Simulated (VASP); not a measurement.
Level of theory: LDA (Ceperley-Alder, Perdew-Zunger), VASP's LDA PAW potentials (set 64) (plane waves; VASP 6.6.1).

VASP ran on this input.

### KPOINTS
```
K-points
0
G
  7 7 7
0 0 0
```

**INCAR**
```
SYSTEM = SrTe
PREC = Accurate
ENCUT = 520
EDIFF = 1E-7
NELM = 100
ALGO = Normal
LREAL = .FALSE.
LASPH = .TRUE.
ISMEAR = 0
SIGMA = 0.05
LMAXMIX = 4
LWAVE = .FALSE.
LCHARG = .FALSE.
ISIF = 2
```

File POSCAR:
```
SrTe
1
    0.0000000000     3.3321910706     3.3321910706
    3.3321910706     0.0000000000     3.3321910706
    3.3321910706     3.3321910706     0.0000000000
Sr Te
1 1
Direct
  0.0000000000   0.0000000000   0.0000000000
  0.5000000000   0.5000000000   0.5000000000
```

POTCAR, in this order: Sr_sv Te (LDA.64 set). Program: vasp_std.

What VASP printed:

File OUTCAR:
```
 ion  position               nearest neighbor table
   1  0.000  0.000  0.000-   2 3.33   2 3.33   2 3.33   2 3.33   2 3.33   2 3.33
   2  0.500  0.500  0.500-   1 3.33   1 3.33   1 3.33   1 3.33   1 3.33   1 3.33
  LATTYP: Found a face centered cubic cell.
 ALAT       =     6.6643821412
 Subroutine PRICEL returns:
 Original cell was already a primitive cell.
 Subroutine GETGRP returns: Found 48 space group operations
The static configuration has the point symmetry O_h .
The dynamic configuration has the point symmetry O_h .
 Subroutine INISYM returns: Found 48 space group operations
 Subroutine IBZKPT returns following result:
 Found     20 irreducible k-points:

 Following reciprocal coordinates:
            Coordinates               Weight
  0.000000  0.000000  0.000000      1.000000
  0.142857  0.000000  0.000000      8.000000
  0.285714  0.000000  0.000000      8.000000
  0.428571  0.000000  0.000000      8.000000
  0.142857  0.142857  0.000000      6.000000
  0.285714  0.142857  0.000000     24.000000
  0.428571  0.142857  0.000000     24.000000
 -0.428571  0.142857  0.000000     24.000000
 -0.285714  0.142857  0.000000     24.000000
 -0.142857  0.142857  0.000000     12.000000
  0.285714  0.285714  0.000000      6.000000
  0.428571  0.285714  0.000000     24.000000
 -0.428571  0.285714  0.000000     24.000000
 -0.285714  0.285714  0.000000     12.000000
  0.428571  0.428571  0.000000      6.000000
 -0.428571  0.428571  0.000000     12.000000
  0.428571  0.285714  0.142857     24.000000
 -0.428571  0.285714  0.142857     48.000000
 -0.428571  0.428571  0.142857     24.000000
 -0.285714  0.428571  0.142857     24.000000
   k-points           NKPTS =     20   k-points in BZ     NKDIM =     20   number of bands    NBANDS=     12
   number of dos      NEDOS =    301   number of ions     NIONS =      2
   total plane-waves  NPLWV =  46656
   dimension x,y,z NGX =    36 NGY =   36 NGZ =   36
...
```

File OSZICAR:
```
       N       E                     dE             d eps       ncg     rms          rms(c)
DAV:   1     0.756729601254E+02    0.75673E+02   -0.70905E+03   480   0.115E+03
DAV:   2    -0.480234883144E+01   -0.80475E+02   -0.75463E+02   560   0.213E+02
DAV:   3    -0.916489849527E+01   -0.43625E+01   -0.43232E+01   676   0.467E+01
DAV:   4    -0.938006281797E+01   -0.21516E+00   -0.21494E+00   736   0.943E+00
DAV:   5    -0.938381277065E+01   -0.37500E-02   -0.37497E-02   656   0.115E+00    0.156E+01
DAV:   6    -0.925289909614E+01    0.13091E+00   -0.22025E-01   576   0.268E+00    0.941E+00
DAV:   7    -0.923527496708E+01    0.17624E-01   -0.21768E-01   684   0.304E+00    0.910E-01
DAV:   8    -0.923141098820E+01    0.38640E-02   -0.29817E-02   572   0.847E-01    0.265E-01
DAV:   9    -0.923154673099E+01   -0.13574E-03   -0.95988E-04   620   0.242E-01    0.892E-02
DAV:  10    -0.923157627606E+01   -0.29545E-04   -0.69319E-05   724   0.550E-02    0.227E-02
DAV:  11    -0.923157928992E+01   -0.30139E-05   -0.33125E-06   616   0.145E-02    0.131E-02
DAV:  12    -0.923157935042E+01   -0.60500E-07   -0.41182E-07   760   0.347E-03
   1 F= -.92315794E+01 E0= -.92315794E+01  d E =-.508652E-17
```

**OUTCAR**
```
------------------------ aborting loop because EDIFF is reached ----------------------------------------
  FORCE on cell =-STRESS in cart. coord.  units (eV):
  Direction    XX          YY          ZZ          XY          YZ          ZX
  --------------------------------------------------------------------------------------
  Total       -0.9336435     -0.9336435     -0.9336435     -0.0000000     -0.0000000      0.0000000
  in kB      -20.2149179    -20.2149179    -20.2149179     -0.0000000     -0.0000000      0.0000000
  external PRESSURE =     -20.2149179 kB  Pullay stress =       0.0000000 kB
  volume of cell :       74.00
      direct lattice vectors                 reciprocal lattice vectors
     0.000000000  3.332191071  3.332191071    -0.150051419  0.150051419  0.150051419
     3.332191071  0.000000000  3.332191071     0.150051419 -0.150051419  0.150051419
     3.332191071  3.332191071  0.000000000     0.150051419  0.150051419 -0.150051419
 POSITION                                       TOTAL-FORCE (eV/Angst)
 -----------------------------------------------------------------------------------
      0.00000      0.00000      0.00000         0.000000      0.000000      0.000000
      3.33219      3.33219      3.33219         0.000000      0.000000     -0.000000
 -----------------------------------------------------------------------------------
    total drift:                                0.000000      0.000000      0.000000
  FREE ENERGIE OF THE ION-ELECTRON SYSTEM (eV)
  ---------------------------------------------------
  free  energy   TOTEN  =        -9.2315793504 eV

  energy  without entropy=       -9.2315793504  energy(sigma->0) =       -9.23157935
```
(Selected blocks of OUTCAR.)

The compound is SrTe in the rock salt structure. This cell is one point of a volume scan, at 1.06 of the reference volume.
